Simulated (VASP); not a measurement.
Calculation: PBE GGA, VASP's PBE PAW potentials (set 64) (plane waves; VASP).

The input files of a VASP run:

**POSCAR**
```
PbI2
1
    2.3256000000    -4.0280580000     0.0000000000
    2.3256000000     4.0280580000     0.0000000000
    0.0000000000     0.0000000000     7.1196000000
Pb I
1 2
Direct
  0.0000000000   0.0000000000   0.0000000000
  0.3333330000   0.6666670000   0.2680000000
  0.6666670000   0.3333330000   0.7320000000
```

**INCAR**
```
! general
SYSTEM   =  PbI2
PREC     =  Accurate
ENCUT    =  400
LREAL    =  .FALSE.   ! projection in real space or not
LASPH    =  .TRUE.   ! aspherical one-centre terms
NELECT   =  28.1

! electronic loop
EDIFF    =  1E-6
NELM     =  100   ! most electronic steps
ALGO     =  Normal   ! blocked Davidson
LMAXMIX  =  4

! smearing
ISMEAR   =  0   ! Gaussian
SIGMA    =  0.05   ! width (eV)

! functional
GGA      =  PE

! ions
ISIF     =  2

! output
LWAVE    =  .FALSE.
LCHARG   =  .FALSE.
```

File KPOINTS:
```
Automatic mesh
0
Gamma
5 5 3
0 0 0
```

POTCAR, in this order: Pb_d I (PBE.64 set). Program: vasp_std.

The resulting files:

**OSZICAR**
```
       N       E                     dE             d eps       ncg     rms          rms(c)
DAV:   1     0.208022045138E+03    0.20802E+03   -0.10418E+04   440   0.111E+03
DAV:   2     0.982270846497E+01   -0.19820E+03   -0.19368E+03   538   0.298E+02
DAV:   3    -0.782289250013E+01   -0.17646E+02   -0.17563E+02   548   0.980E+01
DAV:   4    -0.835503689205E+01   -0.53214E+00   -0.53099E+00   602   0.222E+01
DAV:   5    -0.836228106350E+01   -0.72442E-02   -0.72423E-02   516   0.212E+00    0.369E+00
DAV:   6    -0.814152798933E+01    0.22075E+00   -0.58589E-01   532   0.499E+00    0.244E+00
DAV:   7    -0.813650269336E+01    0.50253E-02   -0.18667E-01   492   0.222E+00    0.111E+00
DAV:   8    -0.813898155671E+01   -0.24789E-02   -0.21899E-02   442   0.140E+00    0.234E-01
DAV:   9    -0.813909931857E+01   -0.11776E-03   -0.30277E-03   486   0.437E-01    0.104E-01
DAV:  10    -0.813924193964E+01   -0.14262E-03   -0.39889E-04   444   0.164E-01    0.327E-02
DAV:  11    -0.813925718124E+01   -0.15242E-04   -0.37223E-05   526   0.423E-02    0.140E-02
DAV:  12    -0.813926053364E+01   -0.33524E-05   -0.79326E-06   452   0.175E-02    0.476E-03
DAV:  13    -0.813926059960E+01   -0.65962E-07   -0.50000E-07   264   0.528E-03
   1 F= -.81392606E+01 E0= -.81386207E+01  d E =-.127982E-02
```

File OUTCAR:
```
------------------------ aborting loop because EDIFF is reached ----------------------------------------
  FORCE on cell =-STRESS in cart. coord.  units (eV):
  Direction    XX          YY          ZZ          XY          YZ          ZX
  --------------------------------------------------------------------------------------
  Total        0.9963787      0.9963791      0.6188278      0.0000000      0.0000000      0.0000000
  in kB       11.9679209     11.9679247      7.4329987      0.0000000      0.0000000      0.0000000
  external PRESSURE =      10.4562815 kB  Pullay stress =       0.0000000 kB
  volume of cell :      133.39
      direct lattice vectors                 reciprocal lattice vectors
     2.325600000 -4.028058000  0.000000000     0.214998280 -0.124129295  0.000000000
     2.325600000  4.028058000  0.000000000     0.214998280  0.124129295  0.000000000
     0.000000000  0.000000000  7.119600000     0.000000000  0.000000000  0.140457329
  FREE ENERGIE OF THE ION-ELECTRON SYSTEM (eV)
  ---------------------------------------------------
  free  energy   TOTEN  =        -8.1392605996 eV

  energy  without entropy=       -8.1379807759  energy(sigma->0) =       -8.13862069
```
(Selected blocks of OUTCAR.)

The cell is charged, with a uniform compensating background.

The compound is PbI2 in the 1T layered structure. The cell was not relaxed at this level. The k-mesh is coarse (spacing up to 0.31 per Å, 2π included), so the numbers may not be converged in it. The run is one of a series of settings (NELECT = 28.1 against the base run), some of them coarse on purpose.
